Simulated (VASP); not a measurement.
The cell holds one Bi2Te3 (tetradymite) bilayer, with vacuum along c. Ionisation potential and electron affinity count from the cell's own band edges, surface states included.

Data:

```
CELL_PARAMETERS angstrom
      4.44015     0.00000     0.00000
     -2.22007     3.84528     0.00000
      0.00000     0.00000    35.55630
ATOMIC_POSITIONS crystal
  Bi 0.33333 0.66667 0.29107
  Bi 0.00000 0.00000 0.59347
  Bi 0.00000 0.00000 0.40653
  Bi 0.66667 0.33333 0.70893
  Te 0.00000 0.00000 0.24290
  Te 0.66667 0.33333 0.34883
  Te 0.33333 0.66667 0.45504
  Te 0.66667 0.33333 0.54496
  Te 0.33333 0.66667 0.65117
  Te 0.00000 0.00000 0.75710
```

Computed with PBE GGA, VASP's PBE PAW potentials (set 64) (plane waves; VASP 6.6.1). Run with 400 eV cut-off, 12×12×1 Γ-centred mesh, Gaussian smearing of 0.050 eV, potentials Bi_d Te.

Unless said otherwise, spin-orbit coupling is left out, though it shifts the bands of the heavy elements here.

Problem. Predict its energy to cut it from the bulk, per area, ionisation potential, electron affinity, band gap (on the k-mesh).

Solution. 
* **energy to cut it from the bulk, per area**: 2.2 meV/Å²
* **ionisation potential**: 5.29 eV
* **electron affinity**: 4.58 eV
* **band gap (on the k-mesh)**: 0.71 eV

The cell is a sheet with vacuum, built from Bi2Te3 (tetradymite).
